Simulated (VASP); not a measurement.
Level of theory: PBE GGA, VASP's PBE PAW potentials (set 64) (plane waves; VASP 6.6.1).

The input files of a VASP run:

**POSCAR**
```
Nb
1
   -1.6547541382     1.6547541382     1.6547541382
    1.6547541382    -1.6547541382     1.6547541382
    1.6547541382     1.6547541382    -1.6547541382
Nb
1
Direct
  0.0000000000   0.0000000000   0.0000000000
```

**INCAR**
```
! general
SYSTEM  = Nb
PREC    = Accurate
ENCUT   = 520
LREAL   = .False.
LASPH   = .True.
ICHARG  = 11

! electronic loop
EDIFF   = 1E-7
NELM    = 100
ALGO    = Normal
LMAXMIX = 4

! smearing
ISMEAR  = 0
SIGMA   = 0.05

! functional
GGA     = PE

! output
LWAVE   = .False.
LCHARG  = .False.
LORBIT  = 11
```

KPOINTS:
```
k-points along high-symmetry lines
15
Line-mode
Reciprocal
  0.000000   0.000000   0.000000 ! GAMMA
  0.500000  -0.500000   0.500000 ! H

  0.500000  -0.500000   0.500000 ! H
  0.000000  -0.000000   0.500000 ! N

  0.000000  -0.000000   0.500000 ! N
  0.000000   0.000000   0.000000 ! GAMMA

  0.000000   0.000000   0.000000 ! GAMMA
  0.250000   0.250000   0.250000 ! P

  0.250000   0.250000   0.250000 ! P
  0.500000  -0.500000   0.500000 ! H

  0.250000   0.250000   0.250000 ! P
  0.000000  -0.000000   0.500000 ! N
```

POTCAR, in this order: Nb_sv (PBE.64 set). Program: vasp_std. Read from the step before: CHGCAR.

The resulting files:

### OSZICAR
```
       N       E                     dE             d eps       ncg     rms          rms(c)
DAV:   1     0.121135427789E+03    0.12114E+03   -0.75883E+03  1800   0.130E+03
DAV:   2    -0.507519757888E+01   -0.12621E+03   -0.12226E+03  1912   0.452E+02
DAV:   3    -0.107865221336E+02   -0.57113E+01   -0.54385E+01  2766   0.801E+01
DAV:   4    -0.110420791569E+02   -0.25556E+00   -0.25031E+00  2454   0.154E+01
DAV:   5    -0.110530393742E+02   -0.10960E-01   -0.10936E-01  2772   0.251E+00
DAV:   6    -0.110532985090E+02   -0.25913E-03   -0.25910E-03  2508   0.305E-01
DAV:   7    -0.110533012780E+02   -0.27690E-05   -0.27695E-05  2720   0.340E-02
DAV:   8    -0.110533013372E+02   -0.59271E-07   -0.60127E-07  2414   0.415E-03
   1 F= -.11053301E+02 E0= -.11050415E+02  d E =-.577323E-02
```

File OUTCAR:
```
 val. band max:       11.4608822300   @ k =   0.0000   0.0000   0.0000

 cond. band min:      11.5077909110   @ k =   0.0357  -0.0357   0.0357



 k-point     1 :       0.0000    0.0000    0.0000
  band No.  band energies     occupation
      1     -43.2837      2.00000
      2     -18.5940      2.00000
      3     -18.5940      2.00000
      4     -18.5940      2.00000
      5       5.1580      2.00000
      6      11.4609      1.10224
      7      11.4609      1.10223
      8      11.4609      1.10223
      9      14.3498      0.00000
     10      14.3498      0.00000

 k-point     2 :       0.0357   -0.0357    0.0357
  band No.  band energies     occupation
      1     -43.2778      2.00000
      2     -18.6193      2.00000
      3     -18.6050      2.00000
      4     -18.6050      2.00000
      5       5.2634      2.00000
      6      11.4486      1.36625
      7      11.4486      1.36624
      8      11.5078      0.23080
      9      14.1884      0.00000
     10      14.4035      0.00000

 k-point     3 :       0.0714   -0.0714    0.0714
  band No.  band energies     occupation
      1     -43.2607      2.00000
      2     -18.6913      2.00000
      3     -18.6374      2.00000
      4     -18.6374      2.00000
      5       5.5716      2.00000
      6      11.4219      1.78169
      7      11.4219      1.78169
      8      11.6481      0.00000
      9      13.7422      0.00000
     10      14.5594      0.00000

 k-point     4 :       0.1071   -0.1071    0.1071
  band No.  band energies     occupation
      1     -43.2333      2.00000
      2     -18.8001      2.00000
      3     -18.6899      2.00000
      4     -18.6899      2.00000
      5       6.0568      2.00000
      6      11.4062      1.90626
      7      11.4062      1.90626
      8      11.8793      0.00000
      9      13.0967      0.00000
     10      14.7984      0.00000

 k-point     5 :       0.1429   -0.1429    0.1429
  band No.  band energies     occupation
...
```

The density is held fixed in this step, so its total energy and stress have no physical meaning. Nb is a metal: the valence and conduction band edges printed in OUTCAR don't mark a gap. The occupations follow a Fermi level found from the k-points of the path alone, not from a full mesh, so they don't show which states are truly filled near the Fermi level.

The compound is Nb in the bcc structure. It was relaxed first.
